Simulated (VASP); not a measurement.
Cost and result of VASP (PAW) for the band gap of BN (hex). Gaps are without spin-orbit coupling. Each level names its cell: its own relaxed one, PBE's, or the starting one. A gap is the smallest over the k-mesh and a band path; hybrids may have named points in place of the path, and GW has the mesh alone. The cost counts the self-consistent run with its band path or extra points (for GW, with the PBE run and the diagonalisation ahead of it), each on the mesh and cut-off of its row, so the ratios hold those differences too. With PBE it took about 20 core-seconds. Times come from single runs on busy shared machines, so they are rough: good to a factor of about 2.

Without a dispersion term in the relaxation, distances and binding between the weakly bound layers, chains or molecules are unreliable, and so is what depends on them. mBJ is a potential without an energy functional, so only the levels count.

```tsv
level	k-mesh	cut-off (eV)	band gap (eV)	cost over PBE
LDA (own cell)	11×11×4	520	4.00	within a factor of 2
PBEsol (own cell)	11×11×4	520	4.19	within a factor of 2
PBE (own cell)	11×11×4	520	4.47	reference
mBJ (TB09) (PBE cell)	8×8×2	520	…	within a factor of 2
r2SCAN (own cell)	11×11×4	520	4.87	about 3 times
SCAN (own cell)	11×11×4	520	…	…
```

Some entries are withheld; supply them.

- mBJ (TB09) (PBE cell), band gap (eV): 6.30
- SCAN (own cell), band gap (eV): 4.77
- SCAN (own cell), cost over PBE: about 4 times

Left out are levels that failed, ran on another kind of processor or have no fit band path; at most nine are shown.

The compound is BN in the hex structure.
